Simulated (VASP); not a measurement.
# TiCo: magnetic anisotropy, part 2 of 3

Wanted: the direction that the moments computed here prefer; whether the crystal orders in nature is another question. The start is a computed cell from the Materials Project.

VASP 6.6.1, plane waves and PAW; the level of theory is named at each step.

Still holding for the runs below: The k-mesh is coarse for a metal.

So far: The starting structure; Collinear ground state.

## (3) Spin-orbit coupling, axis 0×0×1

This step: LDA, DFT+U (Co d 6 eV), spin-orbit coupling, spin-polarised from a ferrimagnetic start; plane waves and PAW (Co, Ti) (VASP 6.6.1).

SAXIS turns the moments; symmetry is off, so that every direction uses the same k-points.

INCAR reads:

```
SYSTEM = TiCo
PREC = Accurate
ENCUT = 350
EDIFF = 1E-08
NELM = 150
ISMEAR = 0
SIGMA = 0.1
LREAL = .FALSE.
ALGO = Normal
GGA = CA
LNONCOLLINEAR = .TRUE.
MAGMOM = 0 0 1.743 0 0 -0.516
NBANDS = 30
GGA_COMPAT = .FALSE.
LASPH = .TRUE.
LSORBIT = .TRUE.
LORBMOM = .TRUE.
ISYM = -1
LDAU = .TRUE.
LDAUTYPE = 2
LDAUL = 2 -1
LDAUU = 6 0
LDAUJ = 0 0
LDAUPRINT = 1
LMAXMIX = 4
LORBIT = 11
LWAVE = .FALSE.
LCHARG = .FALSE.
KPAR = 2
AMIX = 0.2
BMIX = 1E-04
AMIX_MAG = 0.8
BMIX_MAG = 1E-04
SAXIS = 0 0 1
ICHARG = 11
ISIF = 0
```

POSCAR reads:

```
TiCo
1.0
    2.9861109900      0.0000000000      0.0000000000
    0.0000000000      2.9861109900      0.0000000000
    0.0000000000      0.0000000000      2.9861109900
Co Ti
1 1
Direct
    0.5000000000      0.5000000000      0.5000000000
    0.0000000000      0.0000000000      0.0000000000
```

KPOINTS reads:

```
Automatic mesh
0
Gamma
9 9 9
0 0 0
```

Potentials, in the order of the species: Co and Ti (LDA family, release 64).

The run starts from files that an earlier step left in the folder.

Launch:

```console
mpirun -np 2 vasp_ncl
```

The program printed:

```text
[banner, memory and clock lines left out]
running    2 mpi-ranks, on    1 nodes
 distrk:  each k-point on    1 cores,    2 groups
 distr:  one band on    1 cores,    1 groups

 POSCAR found type information on POSCAR CoTi
 POSCAR found :  2 types and       2 ions
 LDA part: xc-table for (Slater(with rela. corr.)+CA(PZ))
 , standard interpolation
 POSCAR, INCAR and KPOINTS ok, starting setup
 FFT: planning ... GRIDC
 FFT: planning ... GRID_SOFT
 FFT: planning ... GRID
 WAVECAR not read
 charge density read from file: CHGCAR, TiCo
magnetization read from file: component  1
 WARNING: random wavefunctions but no delay for mixing, default for NELMDL
 entering main loop
       N       E                     dE             d eps       ncg     rms          rms(c)
DAV:   1     0.579773896978E+02    0.57977E+02   -0.41193E+03 46860   0.722E+02
DAV:   2    -0.891350304788E+01   -0.66891E+02   -0.60974E+02 44064   0.171E+02
DAV:   3    -0.130323327795E+02   -0.41188E+01   -0.40136E+01 49482   0.583E+01
DAV:   4    -0.130782970884E+02   -0.45964E-01   -0.45946E-01 50418   0.605E+00
DAV:   5    -0.130796095089E+02   -0.13124E-02   -0.13124E-02 56072   0.864E-01
DAV:   6    -0.130796784475E+02   -0.68939E-04   -0.68939E-04 59896   0.159E-01
DAV:   7    -0.130796789434E+02   -0.49586E-06   -0.49598E-06 56540   0.162E-02
DAV:   8    -0.130796789535E+02   -0.10092E-07   -0.95626E-08 55816   0.192E-03
DAV:   9    -0.130796789533E+02    0.19065E-09   -0.68330E-10 33104   0.211E-04
   1 F= -.13079679E+02 E0= -.13075721E+02  d E =-.791496E-02  mag=     0.0000     0.0000     1.2023
```

Elapsed: 3.5 min, on 2 MPI ranks of AMD EPYC 7R43, shared host; peak memory 0.97 GiB; 6.9 min of CPU time.

OUTCAR, selected parts (step 3):

```text
 Found    729 irreducible k-points:

   k-points           NKPTS =    729   k-points in BZ     NKDIM =    729   number of bands    NBANDS=     30

   NELECT =      13.0000    total number of electrons

atom =   1  type =  1  l = 2

 onsite density matrix

spin component  1

  0.9002  0.0000  0.0000 -0.0000 -0.0000      0.0000  0.0000  0.0000  0.0000  0.0000
  0.0000  0.9002  0.0000  0.0000  0.0000      0.0000  0.0000  0.0000  0.0000  0.0000
  0.0000  0.0000  0.9385 -0.0000  0.0000      0.0000  0.0000  0.0000  0.0000  0.0000
 -0.0000  0.0000 -0.0000  0.9002 -0.0000      0.0000  0.0000  0.0000  0.0000  0.0000
 -0.0000  0.0000  0.0000 -0.0000  0.9385      0.0000  0.0000  0.0000  0.0000  0.0000

spin component  2

  0.0000  0.0000  0.0000  0.0000  0.0000      0.0000  0.0000  0.0000  0.0000  0.0000
  0.0000  0.0000  0.0000  0.0000  0.0000      0.0000  0.0000  0.0000  0.0000  0.0000
  0.0000  0.0000  0.0000  0.0000  0.0000      0.0000  0.0000  0.0000  0.0000  0.0000
  0.0000  0.0000  0.0000  0.0000  0.0000      0.0000  0.0000  0.0000  0.0000  0.0000
  0.0000  0.0000  0.0000  0.0000  0.0000      0.0000  0.0000  0.0000  0.0000  0.0000

spin component  3

spin component  4

  0.8482  0.0000  0.0000 -0.0000  0.0000      0.0000  0.0000  0.0000  0.0000  0.0000
  0.0000  0.8482 -0.0000  0.0000 -0.0000      0.0000  0.0000  0.0000  0.0000  0.0000
  0.0000 -0.0000  0.1389  0.0000 -0.0000      0.0000  0.0000  0.0000  0.0000  0.0000
 -0.0000  0.0000  0.0000  0.8482  0.0000      0.0000  0.0000  0.0000  0.0000  0.0000
  0.0000 -0.0000 -0.0000  0.0000  0.1389      0.0000  0.0000  0.0000  0.0000  0.0000

 occupancies and eigenvectors

  o =  0.1389  v =  0.0000  0.0000  0.0000  0.0000  0.0000  0.0000 -0.0000  1.0000 -0.0000 -0.0000      0.0000  0.0000  0.0000  0.0000  0.0000  0.0000  0.0000  0.0000  0.0000  0.0000
  o =  0.1389  v =  0.0000  0.0000  0.0000  0.0000  0.0000  0.0000  0.0000 -0.0000 -0.0000 -1.0000      0.0000  0.0000  0.0000  0.0000  0.0000  0.0000  0.0000  0.0000  0.0000  0.0000
  o =  0.8482  v =  0.0000  0.0000  0.0000  0.0000  0.0000  1.0000  0.0000  0.0000  0.0000  0.0000      0.0000  0.0000  0.0000  0.0000  0.0000  0.0000  0.0000  0.0000  0.0000  0.0000
  o =  0.8482  v =  0.0000  0.0000  0.0000  0.0000  0.0000  0.0000  0.0453  0.0000 -0.9990  0.0000      0.0000  0.0000  0.0000  0.0000  0.0000  0.0000  0.0000  0.0000  0.0000  0.0000
  o =  0.8482  v =  0.0000  0.0000  0.0000  0.0000  0.0000  0.0000 -0.9990 -0.0000 -0.0453 -0.0000      0.0000  0.0000  0.0000  0.0000  0.0000  0.0000  0.0000  0.0000  0.0000  0.0000
  o =  0.9002  v =  1.0000  0.0000  0.0000  0.0000  0.0000  0.0000  0.0000  0.0000  0.0000  0.0000      0.0000  0.0000  0.0000  0.0000  0.0000  0.0000  0.0000  0.0000  0.0000  0.0000
  o =  0.9002  v =  0.0000  0.4343 -0.0000  0.9007 -0.0000  0.0000  0.0000  0.0000  0.0000  0.0000      0.0000  0.0000  0.0000  0.0000  0.0000  0.0000  0.0000  0.0000  0.0000  0.0000
  o =  0.9002  v =  0.0000  0.9007 -0.0000 -0.4343  0.0000  0.0000  0.0000  0.0000  0.0000  0.0000      0.0000  0.0000  0.0000  0.0000  0.0000  0.0000  0.0000  0.0000  0.0000  0.0000
  o =  0.9385  v =  0.0000  0.0000  1.0000 -0.0000  0.0000  0.0000  0.0000  0.0000  0.0000  0.0000      0.0000  0.0000  0.0000  0.0000  0.0000  0.0000  0.0000  0.0000  0.0000  0.0000
  o =  0.9385  v =  0.0000 -0.0000 -0.0000  0.0000  1.0000  0.0000  0.0000  0.0000  0.0000  0.0000      0.0000  0.0000  0.0000  0.0000  0.0000  0.0000  0.0000  0.0000  0.0000  0.0000

 E-fermi :   6.1292

 k-point     1 :       0.0000    0.0000    0.0000
  band No.  band energies     occupation
    ...
      8       3.7653      1.00000
      9       3.7773      1.00000
     10       3.7872      1.00000
     11       3.8333      1.00000
     12       3.8567      1.00000
     13       6.2772      0.01819
     14       6.2774      0.01805
     15       8.8347      0.00000
     16       8.8452      0.00000
     17       8.8621      0.00000
    ...

 k-point     2 :       0.1111    0.0000    0.0000
  band No.  band energies     occupation
    ...
      8       3.7851      1.00000
      9       3.7939      1.00000
     10       3.8757      1.00000
     11       3.8798      1.00000
     12       3.9002      1.00000
     13       6.2262      0.08513
     14       6.3125      0.00478
     15       8.5475      0.00000
     16       8.5476      0.00000
     17       8.6908      0.00000
    ...

 k-point     3 :       0.2222    0.0000    0.0000
  band No.  band energies     occupation
    ...
      9       3.7530      1.00000
     10       3.9627      1.00000
     11       4.0553      1.00000
     12       4.2484      1.00000
     13       6.0885      0.71765
     14       6.2872      0.01276
     15       7.9064      0.00000
     16       7.9064      0.00000
     17       8.0843      0.00000
     18       8.0844      0.00000
    ...

 k-point     4 :       0.3333    0.0000    0.0000
  band No.  band energies     occupation
    ...
     10       3.9747      1.00000
     11       4.0790      1.00000
     12       4.7753      1.00000
     13       5.7916      1.00000
     14       5.9157      0.99874
     15       7.3002      0.00000
     16       7.3003      0.00000
     17       7.5143      0.00000
     18       7.5143      0.00000
     19       7.6440      0.00000
    ...

 POSITION                                       TOTAL-FORCE (eV/Angst)
 -----------------------------------------------------------------------------------
      1.49306      1.49306      1.49306        -0.000009     -0.000000     -0.000000
      0.00000      0.00000      0.00000         0.000009      0.000000      0.000000
 -----------------------------------------------------------------------------------
    total drift:                                0.000000     -0.000000     -0.000000

  FREE ENERGIE OF THE ION-ELECTRON SYSTEM (eV)
  ---------------------------------------------------
  free  energy   TOTEN  =       -13.0796789533 eV

  energy  without entropy=      -13.0717639966  energy(sigma->0) =      -13.07572147

 orbital moment (x)

 # of ion     p       d       tot
 ----------------------------------------
  1         0.000  -0.000  -0.000
  2         0.000  -0.000  -0.000
 ----------------------------------------
            0.000  -0.000  -0.000

 orbital moment (y)

 # of ion     p       d       tot
 ----------------------------------------
  1        -0.000   0.000  -0.000
  2        -0.000   0.000   0.000
 ----------------------------------------
           -0.000   0.000  -0.000

 orbital moment (z)

 # of ion     p       d       tot
 ----------------------------------------
  1         0.000   0.035   0.035
  2         0.001   0.010   0.011
 ----------------------------------------
            0.002   0.045   0.047

 Spin-Orbit-Coupling matrix elements
 Ion:    1  E_soc:     -0.0104322
 Ion:    2  E_soc:     -0.0023716

 total charge
# of ion       s       p       d       tot
------------------------------------------
    1        0.545   0.470   7.371   8.386
    2        0.552   0.713   2.462   3.728
--------------------------------------------------
tot          1.097   1.183   9.833  12.113

 magnetization (x)
# of ion       s       p       d       tot
------------------------------------------
    1       -0.000  -0.000  -0.000  -0.000
    2        0.000  -0.000   0.000  -0.000
--------------------------------------------------
tot         -0.000  -0.000  -0.000  -0.000

 magnetization (y)
# of ion       s       p       d       tot
------------------------------------------
    1       -0.000   0.000   0.000  -0.000
    2        0.000  -0.000  -0.000  -0.000
--------------------------------------------------
tot         -0.000   0.000   0.000  -0.000

 magnetization (z)
# of ion       s       p       d       tot
------------------------------------------
    1        0.024  -0.036   1.755   1.743
    2       -0.012  -0.095  -0.410  -0.517
--------------------------------------------------
tot          0.012  -0.131   1.345   1.226

[... 4 parts as in an earlier step ...]

[... 4 further parts left out ...]
```

The magnetic state follows from one typed start and may not be the lowest. A U on the itinerant d states of such a compound is hard to justify; it moves the bands at the Fermi level.

This step gave:

```
electronic cycles                                 : 9
free energy (TOTEN)                               : -13.08 eV
energy at zero smearing                           : -13.08 eV
moment of the cell, from the last line of the log : 0, 0, 1.202 μB
```

Orbital moment by atom:

```csv
atom,x (μB),y (μB),z (μB),size
Co1,0.0000,0.0000,0.0350,0.0350
Ti2,0.0000,0.0000,0.0110,0.0110
```

On-site spin-orbit energy by atom:

| atom | on-site spin-orbit energy (eV) |
| --- | --- |
| Co1 | -0.0104 |
| Ti2 | -0.0024 |

Spin moments are printed in the frame of SAXIS, so no table in Cartesian axes is made from them.

Energy at zero smearing: -13.07572 eV.

## (4) Spin-orbit coupling, axis 1×0×0

INCAR: that of step 3 with these lines changed.

```diff
@@ -33,3 +33,3 @@
 BMIX_MAG = 1E-04
-SAXIS = 0 0 1
+SAXIS = 1 0 0
 ICHARG = 11
```

POSCAR is that of step 3.

KPOINTS is that of step 3.

The run starts from files that an earlier step left in the folder.

Launch:

```console
mpirun -np 2 vasp_ncl
```

The program printed:

```text
[... set-up lines as in an earlier step ...]
 entering main loop
       N       E                     dE             d eps       ncg     rms          rms(c)
DAV:   1     0.579657642532E+02    0.57966E+02   -0.41195E+03 46868   0.722E+02
DAV:   2    -0.891471486002E+01   -0.66880E+02   -0.60965E+02 44070   0.171E+02
DAV:   3    -0.130323414247E+02   -0.41176E+01   -0.40125E+01 49542   0.583E+01
DAV:   4    -0.130783016043E+02   -0.45960E-01   -0.45942E-01 50408   0.605E+00
DAV:   5    -0.130796085690E+02   -0.13070E-02   -0.13069E-02 55992   0.863E-01
DAV:   6    -0.130796784427E+02   -0.69874E-04   -0.69873E-04 59986   0.160E-01
DAV:   7    -0.130796789367E+02   -0.49400E-06   -0.49364E-06 56308   0.163E-02
DAV:   8    -0.130796789456E+02   -0.88575E-08   -0.96920E-08 55876   0.194E-03
   1 F= -.13079679E+02 E0= -.13075721E+02  d E =-.791496E-02  mag=     0.0000     0.0000     1.2023
```

Wall time 1.9 min (2 MPI ranks); peak memory 0.97 GiB; 3.7 min of CPU time.

Parts of OUTCAR (step 4):

```text
 Found    729 irreducible k-points:

   NELECT =      13.0000    total number of electrons

atom =   1  type =  1  l = 2

 onsite density matrix

spin component  1

spin component  2

spin component  3

spin component  4

 occupancies and eigenvectors

 E-fermi :   6.1292

 k-point     1 :       0.0000    0.0000    0.0000
  band No.  band energies     occupation
    ...
      8       3.7653      1.00000
      9       3.7773      1.00000
     10       3.7872      1.00000
     11       3.8334      1.00000
     12       3.8567      1.00000
     13       6.2772      0.01819
     14       6.2774      0.01805
     15       8.8347      0.00000
     16       8.8452      0.00000
     17       8.8621      0.00000
    ...

 k-point     2 :       0.1111    0.0000    0.0000
  band No.  band energies     occupation
    ...
      8       3.7665      1.00000
      9       3.8364      1.00000
     10       3.8463      1.00000
     11       3.8748      1.00000
     12       3.9107      1.00000
     13       6.2260      0.08551
     14       6.3126      0.00475
     15       8.5330      0.00000
     16       8.5659      0.00000
     17       8.6754      0.00000
    ...

 k-point     3 :       0.2222    0.0000    0.0000
  band No.  band energies     occupation
    ...
      9       3.7906      1.00000
     10       3.9539      1.00000
     11       4.0543      1.00000
     12       4.2500      1.00000
     13       6.0884      0.71841
     14       6.2873      0.01269
     15       7.8904      0.00000
     16       7.9260      0.00000
     17       8.0658      0.00000
     18       8.0995      0.00000
    ...

 k-point     4 :       0.3333    0.0000    0.0000
  band No.  band energies     occupation
    ...
     10       3.9741      1.00000
     11       4.0735      1.00000
     12       4.7758      1.00000
     13       5.7919      1.00000
     14       5.9156      0.99874
     15       7.2846      0.00000
     16       7.3186      0.00000
     17       7.4961      0.00000
     18       7.5297      0.00000
     19       7.6443      0.00000
    ...

 POSITION                                       TOTAL-FORCE (eV/Angst)
 -----------------------------------------------------------------------------------
      1.49306      1.49306      1.49306        -0.000009     -0.000000     -0.000000
      0.00000      0.00000      0.00000         0.000009      0.000000      0.000000
 -----------------------------------------------------------------------------------
    total drift:                               -0.000000     -0.000000     -0.000000

  FREE ENERGIE OF THE ION-ELECTRON SYSTEM (eV)
  ---------------------------------------------------
  free  energy   TOTEN  =       -13.0796789456 eV

  energy  without entropy=      -13.0717639889  energy(sigma->0) =      -13.07572147

 orbital moment (x)

 orbital moment (y)

 # of ion     p       d       tot
 ----------------------------------------
  1        -0.000  -0.000  -0.000
  2         0.000  -0.000  -0.000
 ----------------------------------------
            0.000  -0.000  -0.000

 orbital moment (z)

 # of ion     p       d       tot
 ----------------------------------------
  1         0.000   0.000   0.000
  2         0.000  -0.000   0.000
 ----------------------------------------
            0.000   0.000   0.000

 magnetization (x)
# of ion       s       p       d       tot
------------------------------------------
    1       -0.000  -0.000   0.000  -0.000
    2       -0.000  -0.000   0.000  -0.000
--------------------------------------------------
tot         -0.000  -0.000   0.000  -0.000

 magnetization (y)
# of ion       s       p       d       tot
------------------------------------------
    1       -0.000  -0.000   0.000  -0.000
    2       -0.000   0.000   0.000   0.000
--------------------------------------------------
tot         -0.000   0.000   0.000  -0.000

[... 15 parts as in an earlier step ...]

[... 2 further parts left out ...]
```

This step gave:

- electronic cycles: 8

Orbital moment by atom:

```csv
atom,x (μB),y (μB),z (μB),size
Co1,0.0350,0.0000,0.0000,0.0350
Ti2,0.0110,0.0000,0.0000,0.0110
```

On-site spin-orbit energy by atom:

```
atom  on-site spin-orbit energy (eV)
 Co1                         -0.0104
 Ti2                         -0.0024
```

Spin moments are printed in the frame of SAXIS, so no table in Cartesian axes is made from them.

Energy at zero smearing: -13.07572 eV.

## (5) Spin-orbit coupling, axis 1×1×0

INCAR: that of step 4 with these lines changed.

```diff
@@ -33,3 +33,3 @@
 BMIX_MAG = 1E-04
-SAXIS = 1 0 0
+SAXIS = 1 1 0
 ICHARG = 11
```

POSCAR is that of step 4.

KPOINTS is that of step 4.

The run starts from files that an earlier step left in the folder.

Launch:

```console
mpirun -np 2 vasp_ncl
```

The program printed:

```text
[... set-up lines as in an earlier step ...]
 entering main loop
       N       E                     dE             d eps       ncg     rms          rms(c)
DAV:   1     0.579669860661E+02    0.57967E+02   -0.41195E+03 46868   0.722E+02
DAV:   2    -0.891439048635E+01   -0.66881E+02   -0.60965E+02 44064   0.171E+02
DAV:   3    -0.130323526647E+02   -0.41180E+01   -0.40129E+01 49500   0.583E+01
DAV:   4    -0.130782962663E+02   -0.45944E-01   -0.45925E-01 50334   0.605E+00
DAV:   5    -0.130796084603E+02   -0.13122E-02   -0.13122E-02 56102   0.865E-01
DAV:   6    -0.130796784415E+02   -0.69981E-04   -0.69980E-04 59802   0.160E-01
DAV:   7    -0.130796789330E+02   -0.49151E-06   -0.49252E-06 56516   0.163E-02
DAV:   8    -0.130796789435E+02   -0.10432E-07   -0.96077E-08 55606   0.193E-03
DAV:   9    -0.130796789430E+02    0.51273E-09   -0.68764E-10 33206   0.212E-04
   1 F= -.13079679E+02 E0= -.13075721E+02  d E =-.791495E-02  mag=     0.0000     0.0000     1.2023
```

It took 2 min on 2 MPI ranks; peak memory 0.96 GiB; 4 min of CPU time.

[end of part 2 of 3]

[Lines on the potential files, build, host, timing and source positions are cut from VASP's logs without a mark.]

[Logs are printed without paths, hosts, clocks, repeated set-up lines and the standing remarks that a program may print on its own settings, such as how far it seeks lower states.]

[Hosts, paths, dates, database ids (printed as entryN), source tags and the programs' standing remarks are cut or masked in the printed files.]

[Runs that stopped without an error message from VASP are left out.]

[In band tables of VASP the shares of atoms and orbitals are scaled to a sum of 1 inside the atoms' spheres.]
